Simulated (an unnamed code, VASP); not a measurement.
# Cross-check of CuF between VASP and the unnamed code, part 2 of 3

Aim: how closely do two programs agree when they are given the same cell, functional and k mesh? The cell is generated by rule, not measured, and may not be a known phase. The cell is taken from a series of runs on this material, whose earlier steps may have relaxed, scaled, displaced or heated it; both programs get it as it stands.

VASP 6.6.1 and the unnamed code.

So far: The structure; VASP: zone-centre phonons, PBEsol.

## (2) VASP: zone-centre phonons, PBEsol (continued)

Level of this step: PBEsol, no spin polarisation; plane waves and PAW (Cu_sv_GW, F); invented cell (VASP).

Parts of OUTCAR (step 2):

```text
ion  position               nearest neighbor table
   1  0.000  0.000  0.000-   3 1.84   4 1.84
   2  0.000  0.000  0.500-   3 1.84   4 1.84
   3  0.869  0.131  0.250-   1 1.84   2 1.84
   4  0.131  0.869  0.750-   1 1.84   2 1.84

  LATTYP: Found a base centered orthorhombic cell.
 ALAT       =     2.8076118548
 B/A-ratio  =     1.7378030202
 C/A-ratio  =     2.4657419872

 Subroutine GETGRP returns: Found  8 space group operations
 (whereof  4 operations were pure point group operations)

The static configuration has the point symmetry C_2h.
 The point group associated with its full space group is D_2h.

 Found    172 irreducible k-points:

   k-points           NKPTS =    172   k-points in BZ     NKDIM =    172   number of bands    NBANDS=     32

   dimension x,y,z NGX =    24 NGY =   24 NGZ =   60
   dimension x,y,z NGXF=    48 NGYF=   48 NGZF=  120

   ENCUT  =  700.0 eV  51.45 Ry    7.17 a.u.   6.07  6.07 14.93*2*pi/ulx,y,z

   NELECT =      52.0000    total number of electrons

 k-points in reciprocal lattice and weights: Automatic mesh
   0.00000000  0.00000000  0.00000000       0.001
   0.08333333 -0.00000000  0.00000000       0.005
   0.16666667  0.00000000  0.00000000       0.005
   0.25000000  0.00000000  0.00000000       0.005
   0.33333333  0.00000000  0.00000000       0.005
   0.41666667  0.00000000  0.00000000       0.005
   0.50000000  0.00000000  0.00000000       0.002
   0.08333333  0.08333333  0.00000000       0.002
   0.16666667  0.08333333  0.00000000       0.005
[...]
1.403805927  2.439538180  0.000000000     0.356174590  0.204956825  0.000000000
     0.000000000  0.000000000  6.922846434     0.000000000  0.000000000  0.144449254

 POSITION                                       TOTAL-FORCE (eV/Angst)
 -----------------------------------------------------------------------------------
      0.00000      0.00000      0.00000         0.000000      0.000000      0.000000
      0.00000      0.00000      3.46142         0.000000      0.000000      0.000000
      1.40381     -1.80108      1.73071         0.000000      0.013949     -0.000000
      1.40381      1.80108      5.19213         0.000000     -0.013949      0.000000
 -----------------------------------------------------------------------------------
    total drift:                                0.000000     -0.000000      0.000000

 MACROSCOPIC STATIC DIELECTRIC TENSOR (including local field effects in DFT)
 ------------------------------------------------------
           6.819230     0.000000     0.000000
           0.000000     6.301237    -0.000000
           0.000000    -0.000000     5.443896
 ------------------------------------------------------

 PIEZOELECTRIC TENSOR (including local field effects)  for field in x, y, z        (C/m^2)
          XX          YY          ZZ          XY          YZ          ZX
  --------------------------------------------------------------------------------
  x     0.00000     0.00000     0.00000     0.00000     0.00000     0.00000
  y     0.00000     0.00000     0.00000     0.00000     0.00000     0.00000
  z     0.00000     0.00000     0.00000     0.00000     0.00000     0.00000

 BORN EFFECTIVE CHARGES (including local field effects) (in |e|, cummulative output)
 ---------------------------------------------------------------------------------
 ion    1
    1     0.80986     0.00000     0.00000
    2     0.00000     0.87535    -0.10765
    3     0.00000     0.25936     1.66454
 ion    2
    1     0.80986     0.00000     0.00000
    2     0.00000     0.87535     0.10765
    3     0.00000    -0.25936     1.66454
 ion    3
    1    -0.80986     0.00000     0.00000
    2     0.00000    -0.87535     0.00000
    3     0.00000     0.00000    -1.66454
 ion    4
    1    -0.80986     0.00000     0.00000
    2     0.00000    -0.87535     0.00000
    3     0.00000     0.00000    -1.66454

 Eigenvectors and eigenvalues of the dynamical matrix
 ----------------------------------------------------

   1 f  =   17.979083 THz   112.965910 2PiTHz  599.717654 cm-1    74.355479 meV
             X         Y         Z           dx          dy          dz
      0.000000  0.000000  0.000000    -0.000000   -0.109821   -0.334185
      0.000000  0.000000  3.461423    -0.000000    0.109821   -0.334185
      1.403806 -1.801081  1.730712     0.000000   -0.000000    0.613400
      1.403806  1.801081  5.192135     0.000000   -0.000000    0.613400

   2 f  =   16.618581 THz   104.417624 2PiTHz  554.336193 cm-1    68.728898 meV
             X         Y         Z           dx          dy          dz
      0.000000  0.000000  0.000000    -0.000000    0.000000    0.000000
      0.000000  0.000000  3.461423    -0.000000   -0.000000    0.000000
      1.403806 -1.801081  1.730712     0.000000   -0.000000    0.707107
      1.403806  1.801081  5.192135     0.000000   -0.000000   -0.707107

   3 f  =   11.467199 THz    72.050536 2PiTHz  382.504582 cm-1    47.424503 meV
             X         Y         Z           dx          dy          dz
      0.000000  0.000000  0.000000    -0.000000   -0.195264   -0.579445
      0.000000  0.000000  3.461423    -0.000000   -0.195264    0.579445
      1.403806 -1.801081  1.730712    -0.000000    0.355127    0.000000
      1.403806  1.801081  5.192135    -0.000000    0.355127    0.000000

   4 f  =    5.586058 THz    35.098235 2PiTHz  186.330826 cm-1    23.102068 meV
             X         Y         Z           dx          dy          dz
      0.000000  0.000000  0.000000     0.000000   -0.000000    0.000000
      0.000000  0.000000  3.461423     0.000000   -0.000000   -0.000000
      1.403806 -1.801081  1.730712    -0.000000    0.707107   -0.000000
      1.403806  1.801081  5.192135    -0.000000   -0.707107   -0.000000

   5 f  =    5.178194 THz    32.535551 2PiTHz  172.725950 cm-1    21.415279 meV
             X         Y         Z           dx          dy          dz
      0.000000  0.000000  0.000000     0.000000    0.283670   -0.405259
      0.000000  0.000000  3.461423     0.000000    0.283670    0.405259
      1.403806 -1.801081  1.730712    -0.000000   -0.505269    0.000000
      1.403806  1.801081  5.192135    -0.000000   -0.505269   -0.000000

   6 f  =    3.426330 THz    21.528265 2PiTHz  114.290059 cm-1    14.170155 meV
             X         Y         Z           dx          dy          dz
      0.000000  0.000000  0.000000     0.353492   -0.000000    0.000000
      0.000000  0.000000  3.461423     0.353492   -0.000000   -0.000000
      1.403806 -1.801081  1.730712    -0.612408    0.000000   -0.000000
      1.403806  1.801081  5.192135    -0.612408    0.000000   -0.000000

   7 f  =    2.288494 THz    14.379029 2PiTHz   76.335930 cm-1     9.464445 meV
             X         Y         Z           dx          dy          dz
      0.000000  0.000000  0.000000     0.707107    0.000000   -0.000000
      0.000000  0.000000  3.461423    -0.707107    0.000000    0.000000
      1.403806 -1.801081  1.730712     0.000000   -0.000000   -0.000000
      1.403806  1.801081  5.192135     0.000000   -0.000000   -0.000000

   8 f  =    2.176419 THz    13.674847 2PiTHz   72.597539 cm-1     9.000944 meV
             X         Y         Z           dx          dy          dz
      0.000000  0.000000  0.000000     0.000000    0.698519   -0.049599
      0.000000  0.000000  3.461423     0.000000   -0.698519   -0.049599
      1.403806 -1.801081  1.730712    -0.000000    0.000000    0.098038
      1.403806  1.801081  5.192135     0.000000   -0.000000    0.098038

   9 f/i=    0.029034 THz     0.182426 2PiTHz    0.968469 cm-1     0.120075 meV
             X         Y         Z           dx          dy          dz
      0.000000  0.000000  0.000000     0.000000   -0.003308    0.621177
      0.000000  0.000000  3.461423     0.000000    0.003308    0.621177
      1.403806 -1.801081  1.730712     0.000000    0.000000    0.337830
      1.403806  1.801081  5.192135     0.000000    0.000000    0.337830

  10 f/i=    0.050015 THz     0.314256 2PiTHz    1.668334 cm-1     0.206847 meV
             X         Y         Z           dx          dy          dz
      0.000000  0.000000  0.000000    -0.000000   -0.617579   -0.002939
      0.000000  0.000000  3.461423    -0.000000   -0.617579    0.002939
      1.403806 -1.801081  1.730712    -0.000000   -0.344366    0.000000
      1.403806  1.801081  5.192135    -0.000000   -0.344366    0.000000

  11 f/i=    0.079278 THz     0.498117 2PiTHz    2.644424 cm-1     0.327867 meV
             X         Y         Z           dx          dy          dz
      0.000000  0.000000  0.000000     0.612408   -0.000000   -0.000000
      0.000000  0.000000  3.461423     0.612408   -0.000000   -0.000000
      1.403806 -1.801081  1.730712     0.353492   -0.000000   -0.000000
      1.403806  1.801081  5.192135     0.353492   -0.000000   -0.000000

  12 f/i=    0.306619 THz     1.926547 2PiTHz   10.227725 cm-1     1.268076 meV
             X         Y         Z           dx          dy          dz
      0.000000  0.000000  0.000000     0.000000   -0.000000   -0.000000
      0.000000  0.000000  3.461423     0.000000   -0.000000   -0.000000
      1.403806 -1.801081  1.730712    -0.707107   -0.000000   -0.000000
      1.403806  1.801081  5.192135     0.707107   -0.000000   -0.000000

 MACROSCOPIC STATIC DIELECTRIC TENSOR IONIC CONTRIBUTION
 ------------------------------------------------------
           6.913980     0.000000    -0.000000
           0.000000     2.827860     0.000000
          -0.000000     0.000000     1.592067
 ------------------------------------------------------

 ELASTIC MODULI CONTR FROM IONIC RELAXATION (kBar)
 Direction    XX          YY          ZZ          XY          YZ          ZX
 --------------------------------------------------------------------------------
 XX          -2.3617    -16.1402    -87.8050      0.0000     -0.0000      0.0000
 YY         -16.1402   -110.3039   -600.0693      0.0000     -0.0000      0.0000
 ZZ         -87.8050   -600.0693  -3264.4641      0.0000     -0.0000      0.0000
 XY           0.0000      0.0000      0.0000     -0.0000      0.0000      0.0000
 YZ          -0.0000     -0.0000     -0.0000      0.0000   -345.9090      0.0000
 ZX           0.0000      0.0000      0.0000      0.0000      0.0000      0.0000
 --------------------------------------------------------------------------------

 PIEZOELECTRIC TENSOR IONIC CONTR  for field in x, y, z        (C/m^2)
          XX          YY          ZZ          XY          YZ          ZX
  --------------------------------------------------------------------------------
  x     0.00000     0.00000     0.00000    -0.00000    -0.00000     0.00000
  y    -0.00000    -0.00000    -0.00000    -0.00000    -0.00000     0.00000
  z    -0.00000    -0.00000    -0.00000    -0.00000     0.00000     0.00000
```

This run has no spin polarisation, so a moment on Cu, if there is one, isn't seen. The dielectric response converges more slowly with the mesh than energies do, so tensor and charges may still move on a finer one.

(Part 2 of 3 ends here.)

[Lines on the potential files, build, host, timing and source positions are cut from VASP's logs without a mark.]

[Logs are printed without paths, hosts, clocks, repeated set-up lines and the standing remarks that a program may print on its own settings, such as how far it seeks lower states.]

[Hosts, paths, dates, database ids (printed as entryN), source tags and the programs' standing remarks are cut or masked in the printed files.]

[VASP runs that did not converge can be left out without a line of their own.]
